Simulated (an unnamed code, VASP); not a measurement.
## Be3NF3: VASP beside the unnamed code

```
Be N F
1.0
     3.67876    0.00000    0.00000
     0.00000    3.67876    0.00000
     0.00000    0.00000    3.67876
Be N F
3 1 3
Direct
  0.00000 0.50000 0.50000
  0.50000 0.00000 0.50000
  0.50000 0.50000 0.00000
  0.50000 0.50000 0.50000
  0.50000 0.00000 0.00000
  0.00000 0.50000 0.00000
  0.00000 0.00000 0.50000
```

Alike in both runs: task single point; functional PBE; k mesh 6 × 6 × 6; occupations gaussian, width 0.01 eV; no spin polarisation.

|  | VASP | unnamed code |
| --- | --- | --- |
| version | VASP 6.6.1 | unnamed code |
| potentials or method | VASP PAW PBE potentials, release 64 (Be, N, F) | scalar-relativistic, plane waves, PAW |
| plane-wave cutoff (eV) | 520 | 420 |
| valence electrons in the cell | 32 | 32 |

VASP gave:

- gap on the k mesh at the Fermi level (eV): 6.53
- least direct gap on the mesh (eV): 6.53

**Question.** Estimate the unnamed code's values.

**Answer.** gap on the k mesh at the Fermi level (eV): 6.54; least direct gap on the mesh (eV): 6.54.

With one functional, cell and mesh, what is left measures potentials, basis and numerics.

A k mesh can miss the band edges. PBE gaps usually lie below the measured ones, often by a third to a half.
